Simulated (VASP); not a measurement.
## GaAs (relaxed from the layer:h-BN structure): computed properties

All values below come from r2SCAN meta-GGA, VASP's PBE PAW potentials (set 64) (plane waves; VASP 6.6.1).

```
Property                                                                                           Result
---------------------------------------------  ----------------------------------------------------------
space group                                                                                   P-6m2 (187)
cell                                           a = b = 4.033 Å, c = 15.168 Å, α = β = 90.00°, γ = 120.00°
band gap (over mesh and band path)                                                                0.69 eV
smallest direct gap (over mesh and band path)                                                     1.56 eV
band-edge character                                                                      indirect, K to Γ
```

```xyz
2
Lattice="4.0329 0.0000 0.0000 -2.0165 3.4926 0.0000 0.0000 0.0000 15.1681" Properties=species:S:1:pos:R:3 pbc="T T T"
Ga     2.0165     1.1642     7.5840
As     0.0000     2.3284     7.5840
```

The cell holds vacuum, so volume and density refer to the whole cell. The cell holds a wide vacuum, so values per volume refer to the whole cell.

This is a hypothetical single flat sheet of GaAs, not the zincblende crystal. The symmetry of the starting structure keeps it flat; a buckled sheet, which GaAs is expected to prefer, was not tried, and its gap can differ. The length c is only the spacing between repeated sheets, not a property of the material.
